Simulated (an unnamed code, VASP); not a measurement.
# Cross-check of Zr2NO2 between VASP and the unnamed code, part 2 of 3

Aim: how closely do two programs agree when they are given the same cell, functional and k mesh? The cell is taken from a series of runs on this material, whose earlier steps may have relaxed, scaled, displaced or heated it; both programs get it as it stands.

VASP 6.6.1 and the unnamed code.

So far: Set-up; the unnamed code: zone-centre phonons, PBEsol.

### 3. VASP: zone-centre phonons, PBEsol

Level of this step: PBEsol; plane waves and PAW (N, Zr_sv, O) (VASP).

The same cell, functional, mesh and smearing now go to VASP, with its own data sets.

Lines of VASP's logs that name or quote its potential files are left out.

File INCAR:

```
SYSTEM = Zr2NO2
PREC = Accurate
ENCUT = 600
EDIFF = 1E-08
NELM = 120
ISMEAR = 1
SIGMA = 0.2
LREAL = .FALSE.
ALGO = Normal
GGA = PS
NBANDS = 26
LASPH = .TRUE.
LORBIT = 11
LWAVE = .FALSE.
LCHARG = .FALSE.
ISIF = 2
IBRION = 8
GGA_COMPAT = .FALSE.
NELMDL = -8
KPAR = 2
```

File POSCAR:

```
Zr2NO2
1.0
    3.2292101240      0.0000000000      0.0000000000
   -1.6146050620      2.7965780016      0.0000000000
    0.0000000000      0.0000000000     32.6000000000
N Zr O
1 2 2
Direct
    0.0000000000      0.0000000000      0.3067484663
    0.3333333333      0.6666666667      0.3479127942
    0.6666666667      0.3333333333      0.2655841384
    0.6666666667      0.3333333333      0.3776604767
    0.3333333333      0.6666666667      0.2358364559
```

File KPOINTS:

```
Automatic mesh
0
Gamma
12 12 1
0 0 0
```

PAW data sets: N, Zr_sv and O (PBE family, release 64).

Run with:

```console
> mpirun -np 2 vasp_std
```

The program printed:

```text
[banner, memory and clock lines left out]
running    2 mpi-ranks, on    1 nodes
 distrk:  each k-point on    1 cores,    2 groups
 distr:  one band on    1 cores,    1 groups

 POSCAR found type information on POSCAR N ZrO
 POSCAR found :  3 types and       5 ions
|                                                                             |
|               ----> ADVICE to this user running VASP <----                  |
|                                                                             |
|     You enforced a specific xc type in the INCAR file but a different       |
|     [... a line on the potential file left out ...]
|     I HOPE YOU KNOW WHAT YOU ARE DOING!                                     |
|                                                                             |

 LDA part: xc-table for (Slater+PW92), standard interpolation
 POSCAR, INCAR and KPOINTS ok, starting setup
 FFT: planning ... GRIDC
 FFT: planning ... GRID_SOFT
 FFT: planning ... GRID
 WAVECAR not read
 entering main loop
       N       E                     dE             d eps       ncg     rms          rms(c)
DAV:   1     0.469386356973E+03    0.46939E+03   -0.20496E+04  1156   0.141E+03
DAV:   2     0.277995344633E+00   -0.46911E+03   -0.46044E+03  1360   0.370E+02
DAV:   3    -0.556671256198E+02   -0.55945E+02   -0.55598E+02  1422   0.122E+02
DAV:   4    -0.587339234816E+02   -0.30668E+01   -0.30613E+01  1604   0.277E+01
DAV:   5    -0.588802349698E+02   -0.14631E+00   -0.14629E+00  1512   0.392E+00
DAV:   6    -0.588819263916E+02   -0.16914E-02   -0.16913E-02  1474   0.570E-01
DAV:   7    -0.588819799672E+02   -0.53576E-04   -0.53575E-04  1456   0.820E-02
DAV:   8    -0.588819812223E+02   -0.12551E-05   -0.12547E-05  1536   0.140E-02    0.351E+01
DAV:   9    -0.506743371137E+02    0.82076E+01   -0.55244E+01  1198   0.434E+01    0.157E+01
DAV:  10    -0.504727413032E+02    0.20160E+00   -0.55984E+00  1250   0.139E+01    0.832E+00
DAV:  11    -0.503901778610E+02    0.82563E-01   -0.65563E-01  1362   0.557E+00    0.100E+00
DAV:  12    -0.503818557313E+02    0.83221E-02   -0.90041E-02  1524   0.205E+00    0.608E-01
DAV:  13    -0.503781187322E+02    0.37370E-02   -0.13995E-02  1208   0.963E-01    0.362E-01
DAV:  14    -0.503772888114E+02    0.82992E-03   -0.24080E-03  1306   0.336E-01    0.958E-02
[...]
DAV:  24    -0.503790252824E+02   -0.56447E-05   -0.17009E-07  1100   0.132E-03    0.400E-04
DAV:  25    -0.503790284632E+02   -0.31808E-05   -0.11254E-07  1046   0.124E-03    0.305E-04
DAV:  26    -0.503790295718E+02   -0.11086E-05   -0.11546E-08   906   0.615E-04    0.253E-04
DAV:  27    -0.503790299754E+02   -0.40364E-06    0.28152E-09   812   0.287E-04    0.813E-05
DAV:  28    -0.503790302807E+02   -0.30533E-06    0.46909E-09   604   0.170E-04    0.622E-05
DAV:  29    -0.503790303890E+02   -0.10825E-06    0.49714E-09   592   0.124E-04    0.291E-05
DAV:  30    -0.503790304181E+02   -0.29126E-07    0.52582E-09   546   0.829E-05    0.172E-05
DAV:  31    -0.503790304221E+02   -0.39836E-08    0.54342E-09   518   0.409E-05
   1 F= -.50379030E+02 E0= -.50376866E+02  d E =-.649229E-02
 Linear response reoptimize wavefunctions to high precision
DAV:   1    -0.503790304289E+02   -0.68403E-08    0.54361E-09   542   0.244E-05
DAV:   2    -0.503790304290E+02   -0.11278E-09    0.54585E-09   518   0.107E-05
DAV:   3    -0.503790304290E+02    0.54570E-10    0.54479E-09   512   0.612E-06
 Linear response DOF=           6
 Linear response progress:
  Degree of freedom:   1/  6
       N       E                     dE             d eps       ncg     rms          rms(c)
RMM:   1    -0.240137199286E+00   -0.24014E+00    0.39587E-03  4898   0.204E+00
RMM:   2    -0.227179301774E+00    0.12958E-01   -0.24876E-02  4450   0.560E-01    0.179E-01
RMM:   3    -0.228553439220E+00   -0.13741E-02   -0.39012E-03  4543   0.218E-01    0.929E-02
RMM:   4    -0.229720234662E+00   -0.11668E-02   -0.10053E-03  4461   0.129E-01    0.247E-02
RMM:   5    -0.229871078280E+00   -0.15084E-03   -0.33574E-04  5151   0.515E-02    0.100E-02
[...]
RMM:  17    -0.260803525204E+00    0.22703E-07   -0.39487E-07  2481   0.113E-04    0.979E-06
RMM:  18    -0.260803509285E+00    0.15918E-07   -0.26031E-07  2555   0.633E-05    0.877E-06
RMM:  19    -0.260803495316E+00    0.13970E-07   -0.28179E-07  2312   0.431E-05    0.628E-06
RMM:  20    -0.260803483905E+00    0.11411E-07   -0.15515E-07  2202   0.361E-05    0.350E-06
RMM:  21    -0.260803482528E+00    0.13764E-08   -0.70139E-08  2445   0.215E-05    0.465E-06
 first order change of Fermi-energy   0.53782E-03
 force on displaced ion       1 direction 3 :  -0.000   0.000 -16.018
 Linear response progress:
  Degree of freedom:   3/  6
       N       E                     dE             d eps       ncg     rms          rms(c)
RMM:   1    -0.692152024097E+00   -0.69215E+00    0.20524E+00  4517   0.118E+01
RMM:   2    -0.642402918492E+00    0.49749E-01   -0.15287E-01  6121   0.225E+00    0.245E-01
RMM:   3    -0.644460178371E+00   -0.20573E-02   -0.35899E-02  8070   0.708E-01    0.109E-01
RMM:   4    -0.646720531974E+00   -0.22604E-02   -0.13194E-02  9683   0.318E-01    0.531E-02
RMM:   5    -0.647230848889E+00   -0.51032E-03   -0.10582E-03  9744   0.121E-01    0.201E-02
RMM:   6    -0.647149736013E+00    0.81113E-04   -0.20227E-04 10027   0.583E-02    0.340E-03
[...]
RMM:   6    -0.895004684428E+00   -0.54044E-04   -0.52008E-04  2345   0.792E-02    0.187E-02
RMM:   7    -0.894966532827E+00    0.38152E-04   -0.38136E-05  2331   0.454E-02    0.694E-03
RMM:   8    -0.894967011408E+00   -0.47858E-06   -0.12662E-04  2488   0.233E-02    0.331E-03
RMM:   9    -0.894952185526E+00    0.14826E-04   -0.43699E-05  2553   0.144E-02    0.215E-03
RMM:  10    -0.894957466406E+00   -0.52809E-05   -0.12947E-05  2510   0.921E-03    0.139E-03
RMM:  11    -0.894968330337E+00   -0.10864E-04   -0.54484E-06  2471   0.616E-03    0.750E-04
RMM:  12    -0.894972223623E+00   -0.38933E-05   -0.76047E-06  2467   0.459E-03    0.658E-04
RMM:  13    -0.894971888367E+00    0.33526E-06   -0.52122E-06  2523   0.316E-03    0.286E-04
RMM:  14    -0.894971820539E+00    0.67828E-07   -0.30425E-06  2639   0.213E-03    0.224E-04
[...]
RMM:  18    -0.894973461848E+00   -0.24160E-06   -0.62491E-07  2551   0.537E-04    0.442E-05
RMM:  19    -0.894973747249E+00   -0.28540E-06    0.68267E-07  2570   0.395E-04    0.324E-05
RMM:  20    -0.894973876023E+00   -0.12877E-06   -0.38089E-07  2449   0.295E-04    0.314E-05
RMM:  21    -0.894973870031E+00    0.59918E-08   -0.34583E-07  2502   0.228E-04    0.108E-05
RMM:  22    -0.894973908993E+00   -0.38962E-07    0.13107E-07  2482   0.171E-04    0.669E-06
RMM:  23    -0.894973929899E+00   -0.20906E-07    0.12074E-07  2553   0.124E-04    0.411E-06
RMM:  24    -0.894973960952E+00   -0.31053E-07    0.68426E-08  2513   0.925E-05    0.247E-06
RMM:  25    -0.894973970900E+00   -0.99483E-08    0.22926E-08  2482   0.716E-05    0.256E-06
 first order change of Fermi-energy   0.48861E+01
 force on displaced ion       2 direction 3 :  -0.000   0.000 -27.676
 Linear response progress:
  Degree of freedom:   5/  6
       N       E                     dE             d eps       ncg     rms          rms(c)
RMM:   1    -0.373504597235E+00   -0.37350E+00    0.16321E-01  8843   0.310E+00
RMM:   2    -0.357267340124E+00    0.16237E-01   -0.24226E-02  7420   0.670E-01    0.260E-01
RMM:   3    -0.359202294691E+00   -0.19350E-02   -0.51483E-03  8197   0.264E-01    0.140E-01
RMM:   4    -0.360953104705E+00   -0.17508E-02   -0.10544E-03  7904   0.157E-01    0.315E-02
RMM:   5    -0.361258746342E+00   -0.30564E-03   -0.42775E-04  9169   0.651E-02    0.124E-02
RMM:   6    -0.361239206904E+00    0.19539E-04   -0.55900E-05  9265   0.240E-02    0.713E-03
RMM:   7    -0.361188711689E+00    0.50495E-04   -0.19658E-05  9341   0.130E-02    0.157E-03
RMM:   8    -0.361204885661E+00   -0.16174E-04   -0.22222E-05  9745   0.718E-03    0.109E-03
RMM:   9    -0.361210590448E+00   -0.57048E-05   -0.11716E-05  9989   0.373E-03    0.448E-04
RMM:  10    -0.361213571372E+00   -0.29809E-05   -0.75784E-06  9983   0.210E-03    0.321E-04
RMM:  11    -0.361211692647E+00    0.18787E-05   -0.46538E-06  9793   0.125E-03    0.141E-04
RMM:  12    -0.361211535217E+00    0.15743E-06   -0.26822E-06 10330   0.704E-04    0.157E-04
RMM:  13    -0.361211520226E+00    0.14991E-07   -0.18551E-06 10521   0.387E-04    0.163E-04
RMM:  14    -0.361211608953E+00   -0.88727E-07   -0.94249E-07  9852   0.236E-04    0.206E-04
RMM:  15    -0.361211751917E+00   -0.14296E-06   -0.58113E-07  7881   0.275E-04    0.307E-05
RMM:  16    -0.361211683338E+00    0.68579E-07   -0.52169E-07  9445   0.128E-04    0.401E-05
RMM:  17    -0.361211681289E+00    0.20483E-08   -0.26804E-07 10320   0.739E-05    0.385E-05
RMM:  18    -0.361211623572E+00    0.57717E-07   -0.23153E-07  8455   0.631E-05    0.468E-05
RMM:  19    -0.361211603987E+00    0.19586E-07   -0.13577E-07  9084   0.436E-05    0.314E-05
RMM:  20    -0.361211587670E+00    0.16316E-07   -0.10760E-07  9451   0.296E-05    0.250E-05
RMM:  21    -0.361211572618E+00    0.15052E-07   -0.64420E-08  9310   0.224E-05    0.195E-05
RMM:  22    -0.361211548518E+00    0.24100E-07   -0.65437E-08  8673   0.218E-05    0.107E-05
RMM:  23    -0.361211531875E+00    0.16643E-07   -0.45871E-08  9295   0.179E-05    0.385E-06
RMM:  24    -0.361211524063E+00    0.78122E-08   -0.41117E-08  9088   0.118E-05    0.114E-06
 first order change of Fermi-energy  -0.51511E-04
 force on displaced ion       4 direction 1 :  -6.721   0.002   0.002
 Linear response progress:
  Degree of freedom:   6/  6
       N       E                     dE             d eps       ncg     rms          rms(c)
RMM:   1    -0.408599240397E+00   -0.40860E+00    0.15884E-01  2129   0.300E+00
RMM:   2    -0.392694367316E+00    0.15905E-01   -0.22861E-02  1765   0.685E-01    0.407E-01
RMM:   3    -0.393711947477E+00   -0.10176E-02   -0.47481E-03  1900   0.264E-01    0.211E-01
RMM:   4    -0.394549497894E+00   -0.83755E-03   -0.13246E-03  1765   0.174E-01    0.835E-02
RMM:   5    -0.394703326228E+00   -0.15383E-03   -0.60000E-04  2137   0.844E-02    0.244E-02
RMM:   6    -0.394456512095E+00    0.24681E-03   -0.18285E-04  2178   0.404E-02    0.122E-02
RMM:   7    -0.394323752464E+00    0.13276E-03   -0.41462E-05  2220   0.210E-02    0.664E-03
RMM:   8    -0.394268197168E+00    0.55555E-04   -0.41594E-05  2272   0.114E-02    0.306E-03
RMM:   9    -0.394233371472E+00    0.34826E-04   -0.23199E-05  2197   0.747E-03    0.125E-03
RMM:  10    -0.394229389735E+00    0.39817E-05    0.11402E-05  2367   0.403E-03    0.903E-04
RMM:  11    -0.394194210130E+00    0.35180E-04   -0.75933E-06  2184   0.498E-03    0.584E-04
RMM:  12    -0.394184998946E+00    0.92112E-05   -0.16140E-06  2288   0.236E-03    0.298E-04
RMM:  13    -0.394180092466E+00    0.49065E-05   -0.80682E-06  2340   0.134E-03    0.188E-04
RMM:  14    -0.394179329523E+00    0.76294E-06   -0.14555E-06  2256   0.118E-03    0.254E-04
[...]
RMM:  18    -0.394177959354E+00    0.39001E-07   -0.36191E-07  2436   0.150E-04    0.135E-05
RMM:  19    -0.394177927802E+00    0.31552E-07   -0.33033E-07  2169   0.125E-04    0.800E-06
RMM:  20    -0.394177913882E+00    0.13920E-07   -0.24512E-07  2192   0.887E-05    0.947E-06
RMM:  21    -0.394177875981E+00    0.37901E-07   -0.34352E-07  2219   0.657E-05    0.575E-06
RMM:  22    -0.394177857987E+00    0.17994E-07   -0.14191E-09  2257   0.474E-05    0.200E-06
RMM:  23    -0.394177871882E+00   -0.13895E-07   -0.66313E-08  2110   0.451E-05    0.165E-06
RMM:  24    -0.394177873161E+00   -0.12794E-08   -0.18713E-07  2411   0.235E-05    0.196E-06
RMM:  25    -0.394177869422E+00    0.37400E-08   -0.33916E-08  2271   0.146E-05    0.834E-07
 first order change of Fermi-energy  -0.34151E+01
 force on displaced ion       4 direction 3 :   0.000   0.000 -14.475
 Linear response finished
```

(Continued in part 3 of 3.)

[Lines on the potential files, build, host, timing and source positions are cut from VASP's logs without a mark.]

[Logs are printed without paths, hosts, clocks, repeated set-up lines and the standing remarks that a program may print on its own settings, such as how far it seeks lower states.]

[Hosts, paths, dates, database ids (printed as entryN), source tags and the programs' standing remarks are cut or masked in the printed files.]

[VASP runs that did not converge can be left out without a line of their own.]
